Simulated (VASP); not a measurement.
## CuI (space group Pc): computed properties

All values below come from r2SCAN meta-GGA, VASP's PBE PAW potentials (set 64) (plane waves; VASP 6.6.1).

- space group = Pc (7)
- cell = a = 4.246 Å, b = 8.508 Å, c = 7.359 Å, α = 90.00°, β = 125.23°, γ = 90.00°
- volume per atom = 27.15 Å^3/atom
- band gap (over mesh and band path) = 1.69 eV
- smallest direct gap (over mesh and band path) = 1.69 eV
- band-edge character = direct, Γ to Γ
- density = 5.82 g/cm³

```yaml
crystal:
  lattice:
    - [4.24632, 0.00000, -0.00216]
    - [0.00000, 8.50833, 0.00000]
    - [-4.24485, 0.00000, 6.01347]
  atoms:
    - { symbol: Cu, position: [0.72958, 0.62654, 0.26803] }
    - { symbol: Cu, position: [0.72958, 0.37346, 0.76803] }
    - { symbol: Cu, position: [0.73516, 0.12343, 0.26930] }
    - { symbol: Cu, position: [0.73516, 0.87657, 0.76930] }
    - { symbol: I, position: [0.97852, 0.62475, 0.01705] }
    - { symbol: I, position: [0.97852, 0.37525, 0.51705] }
    - { symbol: I, position: [0.98386, 0.12507, 0.01854] }
    - { symbol: I, position: [0.98386, 0.87493, 0.51854] }
```

Unless said otherwise, spin-orbit coupling is left out, though it shifts the bands of the heavy elements here.

The structure comes from a computed database's CuI entry (Pc). It is zincblende CuI in a larger cell, with the atoms only slightly off their ideal sites, rather than a clearly distinct phase. The cell lengths and angles listed are for an equivalent choice of the c axis, so they differ slightly from those of the lattice vectors. It was relaxed first. Symmetry was kept, so distortions that lower it aren't found.
